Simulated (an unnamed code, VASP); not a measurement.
# WSe2: VASP beside the unnamed code

Aim: how closely do two programs agree when they are given the same cell, functional and k mesh? Of the first pair: The structure shown is the start of the unnamed-code relaxation below; VASP solves that cell, so the two are compared at the walk's first step.

Program: the unnamed code. Level of theory: plane waves, with VASP 6.6.1 beside it; PBE with D3(BJ). Results are calculated unless marked as measured.

**1. The structure**

The structure is hexagonal, space group P6_3/mmc (No. 194). The conventional cell has a = 3.235 Å, b = 3.235 Å, c = 13.050 Å, α = 90.00°, β = 90.00°, γ = 120.00°. Se has 3 W at 2.51 Å nearest. Nearest to W lie 6 Se at 2.51 Å. Farther neighbours and most contacts between anions are not listed.

**2. The unnamed code: relaxation, PBE with D3(BJ)**

The unnamed code runs on its default PAW (the set named soft_2) files.

The two programs are compared at the cell with which this relaxation starts, whose forces are those of its first step.

input.yaml

```yaml
crystal:
  lattice:
    - [3.235, 0.0, 0.0]
    - [-1.6175, 2.8015921812, 0.0]
    - [0.0, 0.0, 13.05]
  atoms:
    - { symbol: Se, position: [0.3333333333, 0.6666666667, 0.0] }
    - { symbol: W, position: [0.0, 0.0, 0.1287356322] }
    - { symbol: Se, position: [0.3333333333, 0.6666666667, 0.2574712644] }
    - { symbol: Se, position: [0.0, 0.0, 0.5] }
    - { symbol: W, position: [0.3333333333, 0.6666666667, 0.6287356322] }
    - { symbol: Se, position: [0.0, 0.0, 0.7574712644] }
kpoints:
  mp_grid: { grid: [8, 8, 2] }
scf:
  occupations: { method: fixed }
  max_iter: 120
hamiltonian:
  xc: pbe
  dispersion: d3bj
output: {}
relax:
  f_tol: 0.01
  max_steps: 40
  cell: { fix: [a, b, angles] }
```

Started as:

```console
> dft run input.yaml --threads 4 --pin off --max-ram 10240MiB --backend cpu --events-out ev --progress --plain --runs-dir out
```

Numbers of over 12 decimals in the logs are rounded to 6 here.

The log of the run:

```text
Engine: dft, x86_64-unknown-linux-gnu
Pseudopotentials: kind: paw
Pseudopotential: Se, paw, valence charge 16, recommended cutoff 420 eV (normal), Se.paw
Pseudopotential: W, paw, valence charge 14, recommended cutoff 420 eV (normal), W.paw
Functional definition: PBE
  parameter kappa = 0.804
  parameter beta = 0.066725
  exchange = pbe_x(kappa = kappa, mu = beta*pi^2/3)
  correlation = pbe_c(beta = beta)
Crystal: 6 atoms, lattice volume = 118.274 Å³
Basis set: ecut = 420 eV, 2323 PW (Γ), exchange–correlation on 48×48×180 points (8 copies of the dense FFT grid, shifted against one another)
Bands: 56, of which v1, the nominal top of the filled ones, is band 46 counted from 1 (45 counted from 0)
Symmetry: 24 space group operations
Space group: P63/mmc (ITA 194), of the structure as read, at distance tolerance 4.9e-5 Å
k-points: 20 of 128
Non-local potential: Se, projectors of the file, l = 0: 2, l = 1: 2, l = 2: 3, l = 3: 1
Non-local potential: W, projectors of the file, l = 0: 3, l = 1: 2, l = 2: 2, l = 3: 1
PAW form: soft (Blöchl's): semilocal exchange-correlation on the pseudo side does not see the compensation charge
PAW one-centre angular grid: Se, 590 points (default); XC on 64 Gauss nodes
PAW one-centre angular grid: W, 590 points (default); XC on 64 Gauss nodes
Initial density: superposition of atomic densities (neutral atoms: chi_scale 0, normalization atom), corrected by the library's trained network
Initial wavefunctions: pseudopotential atomic-orbital guess
Functional: x = pbe(κ = 0.804, μ = 0.219515), c = pbe(β = 0.066725)
SCF iter   1: F=—  HF=-42651.940102 eV  |F-HF|=—  |Δ(HF+E_count)|=         —  Δρ=4.50e-3  dr2=5.82e-3  ethr=1.77e-3  ⟨swp⟩=4.9  Hψ=3586  notcnv=0  defer=137
preconditioner: auto → Resta (q_TF=auto, 2.616 Å⁻¹)  ε∞=6.0  [insulator: Δε(μ)=1.145 eV  Ē_g=9.189 eV  n_scr=40 (ndim 8)  ℏωp=20.5 eV  f_vac=0.042  ε∞_Penn≈6.0]
SCF iter   2: F=—  HF=-42651.948521 eV  |F-HF|=—  |Δ(HF+E_count)|=   8.42e-3  Δρ=2.61e-3  dr2=2.01e-3  ethr=6.33e-6  ⟨swp⟩=2.0  Hψ=1842  notcnv=0  defer=158
SCF iter   3: F=—  HF=-42651.952764 eV  |F-HF|=—  |Δ(HF+E_count)|=   4.24e-3  Δρ=3.69e-4  dr2=3.89e-4  ethr=2.18e-6  ⟨swp⟩=2.0  Hψ=1469  notcnv=0  defer=137
automatic band count: iteration 3 solves 55 bands in place of 56: the levels show a gap, and the empty bands left out lie too high to hold charge; the band table lists the bands solved (type scf.n_extra_bands for more)
SCF iter   4: F=—  HF=-42651.952716 eV  |F-HF|=—  |Δ(HF+E_count)|=   4.76e-5  Δρ=9.95e-5  dr2=6.26e-6  ethr=4.22e-7  ⟨swp⟩=2.7  Hψ=1791  notcnv=0  defer=63
SCF iter   5: F=—  HF=-42651.952690 eV  |F-HF|=—  |Δ(HF+E_count)|=   2.65e-5  Δρ=3.16e-5  dr2=9.20e-7  ethr=6.81e-9  ⟨swp⟩=2.0  Hψ=1426  notcnv=0  defer=34
SCF iter   6: F=—  HF=-42651.952691 eV  |F-HF|=—  |Δ(HF+E_count)|=   1.39e-6  Δρ=6.66e-6  dr2=1.43e-7  ethr=1.00e-9  ⟨swp⟩=2.0  Hψ=1426  notcnv=0  defer=34
SCF iter   7: F=-42651.952691 eV  HF=-42651.952691 eV  |F-HF|=9.09e-10  |Δ(HF+E_count)|=   2.35e-8  Δρ=1.57e-6  dr2=5.32e-9  ethr=1.09e-10  ⟨swp⟩=4.1  Hψ=3377  notcnv=0
SCF 1 converged in 7 iterations: F = -42651.952691 eV  dr2 = 5.32e-9
  greatest PAW one-centre occupation: 1.000 electrons in one spin orbital (limit 2), on the Se atom at site 3 (counted from 0), in its partial waves of l = 2
relax step   1: F+E_penalty+E_count = -42651.95269103 eV  Δ(F+E_penalty+E_count) = +0.000e0 eV  max|allowed force component| = 4.408e-1 eV/Å  Δτ_max = 0.0000 Å  P = +3.943 GPa  Ω = 118.274 Å³  fix = [a, b, alpha, beta, gamma]  reactions: a +4.534, b +4.534 GPa  (7 SCF iters, dr2 threshold 1.00e-7 eV, accepted)
[...]
relax step   2: F+E_penalty+E_count = -42651.93195328 eV  Δ(F+E_penalty+E_count) = +2.074e-2 eV  max|allowed force component| = 5.659e-1 eV/Å  Δτ_max = 0.1102 Å  P = +0.362 GPa  Ω = 114.111 Å³  energy of the carried Pulay correction = +8.263e-4 eV  fix = [a, b, alpha, beta, gamma]  (8 SCF iters, dr2 threshold 6.00e-7 eV, rejected (line search))
[...]
relax step   3: F+E_penalty+E_count = -42651.97870684 eV  Δ(F+E_penalty+E_count) = -2.602e-2 eV  max|allowed force component| = 2.210e-2 eV/Å  Δτ_max = 0.0435 Å  P = +1.996 GPa  Ω = 116.860 Å³  energy of the carried Pulay correction = +2.774e-4 eV  fix = [a, b, alpha, beta, gamma]  reactions: a +3.191, b +3.191 GPa  (10 SCF iters, accepted)
[...]
relax step   4: F+E_penalty+E_count = -42651.97905584 eV  Δ(F+E_penalty+E_count) = -3.490e-4 eV  max|allowed force component| = 3.903e-3 eV/Å  Δτ_max = 0.0033 Å  P = +2.182 GPa  Ω = 116.531 Å³  energy of the carried Pulay correction = +3.425e-4 eV  fix = [a, b, alpha, beta, gamma]  reactions: a +3.296, b +3.296 GPa  (5 SCF iters, dr2 threshold 3.85e-7 eV, accepted)
[...]
relax step   5: F+E_penalty+E_count = -42651.97870540 eV  Δ(F+E_penalty+E_count) = +3.504e-4 eV  max|allowed force component| = 3.871e-3 eV/Å  Δτ_max = 0.0000 Å  P = +2.181 GPa  Ω = 116.531 Å³  fix = [a, b, alpha, beta, gamma]  reactions: a +3.296, b +3.296 GPa  stress off target by 4.84e-2 GPa on what of the cell is left free  SCF on the basis re-selected at this cell (its energy is not comparable with the rows above)  (6 SCF iters)
basis re-selected at this cell: Δ(F+E_penalty+E_count) = +3.504e-4 eV, ΔP = -0.000 GPa vs the last step (what re-selecting the basis moved, of the pressure what is left beyond the Pulay correction that the steps carried, after the strain that the cell walked since its last selection, with what the two solves' SCF thresholds leave and, on support functions, any second-order correction that the steps lacked; it is no m [...]
SCF converged after 6 iterations
Free energy (F): -42651.978705 eV
Harris-Foulkes:  -42651.978705 eV  (|F-HF|=2.91e-11)
Internal energy: -42651.978705 eV  (E = F + TS)
E sigma→0 (E₀):  -42651.978705 eV
Fermi energy:    13.630388 eV
--- Per-component energies (eV) ---
  E_band       = -1614.171184
  E_kinetic    = 1382.671970
  E_local      = -10945.357026  (includes V_loc(G=0)·N_el)
  E_nonlocal   = -2379.791950
  E_hartree    = 5289.892930
  E_xc         = -954.676761
  E_vxc        = -875.763114  (∫ρ·V_xc dr)
  E_paw        = -24771.051416  (= ΣΔE_a)
  E_vpaw       = 624.285808  (= ΣTr[D̂ρ^β])
  E_aug_tail   = -0.002571  (compensation charges beyond the density's cutoff)
  E_ewald      = -10270.746729
  E_disp       = -2.917152  (pairwise vdW)
  E_smearing   = -0.000000  (= −TS)
  E_closure    = 0.000000  (closes the sum)
  Σ components = -42651.978705   (vs F -42651.978705, Δ=0.00e0)
--- Forces (eV/Å), atoms counted from 1 ---
  atom   1  Se     0.00000000     0.00000000     0.00387111
  atom   2  W      0.00000000    -0.00000000     0.00000000
  atom   3  Se    -0.00000000     0.00000000    -0.00387111
  atom   4  Se     0.00000000    -0.00000000     0.00387111
  atom   5  W      0.00000000     0.00000000     0.00000000
  atom   6  Se    -0.00000000     0.00000000    -0.00387111
  max |Σ_I F_I| component: 2.31e-18 eV/Å
--- Stress (GPa, compression-positive) ---
        3.295982       0.000000      -0.000000
        0.000000       3.295982       0.000000
       -0.000000       0.000000      -0.048377
  P = ⅓ Tr σ = 2.1812 GPa (21.812 kbar)
--- Relaxed structure (4 steps of the walk, 3 accepted, 1 SCFs on fresh bases) ---
  F+E_penalty+E_count = -42651.97870540 eV   max|allowed force component| = 3.871e-3 eV/Å   (the final SCF, on the basis selected at the relaxed cell)
  cell:  # Å, volume = 116.5305 Å³
    - [3.235000, 0, 0.0]
    - [-1.617500, 2.801592, 0.0]
    - [0.0, 0.0, 12.857619]
  atoms:
    - { symbol: Se, position: [0.333333, 0.666667, -0.00358787] }
    - { symbol: W, position: [9.251858539620023e-18, -5.088522196306341e-17, 0.1287356322] }
    - { symbol: Se, position: [0.333333, 0.666667, 0.261059] }
    - { symbol: Se, position: [9.251858539620023e-18, -5.088522196306341e-17, 0.496412] }
    - { symbol: W, position: [0.333333, 0.666667, 0.628736] }
    - { symbol: Se, position: [9.251858539620023e-18, -5.088522196306341e-17, 0.761059] }
```

The job ended after 5.7 s (4 threads of Intel Xeon Platinum 8488C (Sapphire Rapids), shared host; peak memory 0.61 GiB).

**3. VASP: single point, PBE with D3(BJ), start cell, pair 1**

The same cell, functional and mesh now go to VASP, with its own data sets.

Lines of VASP's logs that name or quote its potential files are left out.

INCAR

```
SYSTEM = WSe2
PREC = Accurate
ENCUT = 520
EDIFF = 1E-06
NELM = 120
ISMEAR = 0
SIGMA = 0.01
LREAL = .FALSE.
ALGO = Normal
GGA = PE
IVDW = 12
NBANDS = 24
LASPH = .TRUE.
LORBIT = 11
LWAVE = .FALSE.
LCHARG = .FALSE.
ISIF = 2
GGA_COMPAT = .FALSE.
EFERMI = MIDGAP
KPAR = 2
```

POSCAR

```
WSe2
1.0
    3.2350000000      0.0000000000      0.0000000000
   -1.6175000000      2.8015920000      0.0000000000
    0.0000000000      0.0000000000     13.0500000000
Se W
4 2
Direct
    0.3333333333      0.6666666667      0.0000000000
    0.3333333333      0.6666666667      0.2574712644
    0.0000000000      0.0000000000      0.5000000000
    0.0000000000      0.0000000000      0.7574712644
    0.0000000000      0.0000000000      0.1287356322
    0.3333333333      0.6666666667      0.6287356322
```

KPOINTS

```
Automatic mesh
0
Gamma
8 8 2
0 0 0
```

PAW data sets: Se and W (PBE family, release 64).

Started as:

```console
> mpirun -np 2 vasp_std
```

The log of the run:

```text
[banner, memory and clock lines left out]
running    2 mpi-ranks, on    1 nodes
 distrk:  each k-point on    1 cores,    2 groups
 distr:  one band on    1 cores,    1 groups

 POSCAR found type information on POSCAR SeW
 POSCAR found :  2 types and       6 ions
 LDA part: xc-table for (Slater+PW92), standard interpolation
 POSCAR, INCAR and KPOINTS ok, starting setup
 FFT: planning ... GRIDC
 FFT: planning ... GRID_SOFT
 FFT: planning ... GRID
 WAVECAR not read
 entering main loop
       N       E                     dE             d eps       ncg     rms          rms(c)
DAV:   1     0.181022080377E+03    0.18102E+03   -0.15710E+04   960   0.131E+03
DAV:   2    -0.295887692402E+02   -0.21061E+03   -0.20239E+03  1248   0.265E+02
DAV:   3    -0.446952158769E+02   -0.15106E+02   -0.14960E+02  1272   0.691E+01
DAV:   4    -0.450164396212E+02   -0.32122E+00   -0.32052E+00  1304   0.107E+01
DAV:   5    -0.450239235633E+02   -0.74839E-02   -0.74802E-02  1336   0.136E+00    0.329E+01
DAV:   6    -0.435465181273E+02    0.14774E+01   -0.67634E+00  1432   0.126E+01    0.134E+01
DAV:   7    -0.432988453938E+02    0.24767E+00   -0.38019E+00  1288   0.994E+00    0.769E+00
DAV:   8    -0.431288217140E+02    0.17002E+00   -0.58982E-01  1344   0.464E+00    0.633E-01
DAV:   9    -0.431280807431E+02    0.74097E-03   -0.55786E-02  1280   0.127E+00    0.393E-01
DAV:  10    -0.431274134506E+02    0.66729E-03   -0.67621E-03  1344   0.462E-01    0.194E-01
DAV:  11    -0.431274423880E+02   -0.28937E-04   -0.77053E-04  1216   0.148E-01    0.129E-01
DAV:  12    -0.431274721861E+02   -0.29798E-04   -0.25084E-04  1336   0.931E-02    0.327E-02
DAV:  13    -0.431274767323E+02   -0.45462E-05   -0.18422E-05  1280   0.249E-02    0.600E-03
DAV:  14    -0.431274769683E+02   -0.23604E-06   -0.19664E-06   960   0.798E-03
   1 F= -.45997777E+02 E0= -.45997777E+02  d E =0.000000E+00
```

[end of part 1 of 2]

[Lines on the potential files, build, host, timing and source positions are cut from VASP's logs without a mark.]

[Logs are printed without paths, hosts, clocks, repeated set-up lines and the standing remarks that a program may print on its own settings, such as how far it seeks lower states.]

[Hosts, paths, dates, database ids (printed as entryN), source tags and the programs' standing remarks are cut or masked in the printed files.]

[VASP runs that did not converge can be left out without a line of their own.]
